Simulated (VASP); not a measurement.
Level of theory: PBEsol GGA, VASP's PBE PAW potentials (set 64) (plane waves; VASP).

VASP ran on this input.

File KPOINTS:
```
Automatic mesh
0
Gamma
12 12 12
0 0 0
```

INCAR:
```
SYSTEM  =  ErN
PREC  =  Accurate; ENCUT  =  520; LREAL  =  .FALSE.
LASPH  =  .TRUE.
EDIFF  =  1E-8; NELM  =  100; ALGO  =  Normal
LMAXMIX  =  6
ISMEAR  =  1; SIGMA  =  0.1
GGA  =  PS
IBRION  =  1; NSW  =  30; ISIF  =  2
EDIFFG  =  -0.001
LWAVE  =  .FALSE.; LCHARG  =  .FALSE.
```

### POSCAR
```
ErN
1
    0.0000000000     2.3945860528     2.3945860528
    2.3945860528     0.0000000000     2.3945860528
    2.3945860528     2.3945860528     0.0000000000
Er N
1 1
Direct
  0.0000000000   0.0000000000   0.0000000000
  0.5000000000   0.5000000000   0.5000000000
```

POTCAR, in this order: Er_3 N (PBE.64 set). Program: vasp_std.

The 4f electrons are frozen in the core of the lanthanide potential, so 4f levels, which can set the real gap, and their magnetism are missing.

Predict the energy per atom (σ→0), band gap (on the k-mesh).

- energy per atom (σ→0) = -8691 meV/atom
- band gap (on the k-mesh) = none (metal, semimetal or under 0.01 eV)

**OSZICAR**
```
...
DAV:   9    -0.173823535070E+02    0.11562E-02   -0.29487E-03  2582   0.651E-01    0.509E-01
DAV:  10    -0.173824013375E+02   -0.47830E-04   -0.30974E-04  2522   0.218E-01    0.141E-01
DAV:  11    -0.173823956477E+02    0.56898E-05   -0.44926E-05  2616   0.731E-02    0.855E-03
DAV:  12    -0.173823952709E+02    0.37677E-06   -0.14531E-06  2530   0.126E-02    0.679E-03
DAV:  13    -0.173823952560E+02    0.14954E-07   -0.31482E-08  1823   0.173E-03    0.954E-04
DAV:  14    -0.173823952774E+02   -0.21423E-07   -0.90321E-09  1311   0.112E-03    0.151E-04
DAV:  15    -0.173823952784E+02   -0.99635E-09   -0.15441E-09  1140   0.120E-03
   1 F= -.17382395E+02 E0= -.17382409E+02  d E =-.173824E+02
```

The structure comes from a computed database's ErN entry (Fm-3m); how it stands against other phases isn't given here. It was relaxed first. The start is the result of an earlier pass.
